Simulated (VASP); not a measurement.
Calculation: PBEsol GGA, VASP's PBE PAW potentials (set 64) (plane waves; VASP 6.6.1).

VASP input:

INCAR:
```
# general
SYSTEM  = TiHg
PREC    = Accurate
ENCUT   = 300
LREAL   = .FALSE.   # projection in real space or not
LASPH   = .TRUE.   # aspherical one-centre terms

# electronic loop
EDIFF   = 1E-6
NELM    = 100   # most electronic steps
ALGO    = Normal   # blocked Davidson
LMAXMIX = 6   # l cut-off of mixed one-centre charges

# smearing
ISMEAR  = 0   # Gaussian
SIGMA   = 0.05   # width (eV)

# functional
GGA     = PS

# ions
ISIF    = 2   # forces and stress, cell fixed

# output
LWAVE   = .FALSE.
LCHARG  = .FALSE.
```

**KPOINTS**
```
Automatic mesh
0
Gamma
9 9 7
0 0 0
```

**POSCAR**
```
TiHg
1
    2.9488200000     0.0000000000     0.0000000000
    0.0000000000     2.9488200000     0.0000000000
    0.0000000000     0.0000000000     3.9601800000
Hg Ti
1 1
Direct
  0.0074850000  -0.0017860000   0.0036190000
  0.4925150000   0.5017860000   0.4963810000
```

POTCAR, in this order: Hg Ti_sv (PBE.64 set). Program: vasp_std.

### Question
What will the output report for the number of irreducible k-points (NKPTS), largest plane-wave count, number of space-group operations, FFT grid (NGX, NGY, NGZ)?

### Answer

* **number of irreducible k-points (NKPTS)**: 284
* **largest plane-wave count**: 420
* **number of space-group operations**: 1
* **FFT grid (NGX, NGY, NGZ)**: 18 × 18 × 24

The structure comes from a measured TiHg entry of the Crystallography Open Database, whose conditions weren't checked. Its lattice lengths were scaled by 0.98 here, the cell was not relaxed at this level, and atoms are displaced from their ideal sites.
